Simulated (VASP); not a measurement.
Computed with PBE GGA, VASP's PBE PAW potentials (set 64) (plane waves; VASP).

VASP ran on this input.

**INCAR**
```
SYSTEM=NbC
PREC=Accurate; ENCUT=400; LREAL=F
LASPH=T
EDIFF=1E-6; NELM=100; ALGO=Normal
LMAXMIX=4
ISMEAR=-1; SIGMA=0.05
GGA=PE
ISIF=2
LWAVE=F; LCHARG=F
```

POSCAR:
```
NbC
1
    0.0000000000     2.2350000000     2.2350000000
    2.2350000000     0.0000000000     2.2350000000
    2.2350000000     2.2350000000     0.0000000000
Nb C
1 1
Direct
  0.0000000000   0.0000000000   0.0000000000
  0.5000000000   0.5000000000   0.5000000000
```

**KPOINTS**
```
Automatic mesh
0
Gamma
3 3 3
0 0 0
```

POTCAR, in this order: Nb_sv C (PBE.64 set). Program: vasp_std.

What will the output report for the number of irreducible k-points (NKPTS), largest plane-wave count, number of space-group operations, FFT grid (NGX, NGY, NGZ)?

```yaml
number of irreducible k-points (NKPTS): 4
largest_plane_wave_count: 419
number_of_space_group_operations: 48
FFT grid (NGX, NGY, NGZ): 24 × 24 × 24
```

The structure is a typed NbC crystal (Fm-3m). The cell was not relaxed at this level. The k-mesh is coarse (spacing up to 0.81 per Å, 2π included), so the numbers may not be converged in it. The run is one of a series of settings (KPOINTS 3×3×3 Γ-centred mesh against the base run), some of them coarse on purpose. The electron count is odd and the run is not spin-polarised, which forces a metal. VASP warned that the highest band is occupied, so more bands are needed.
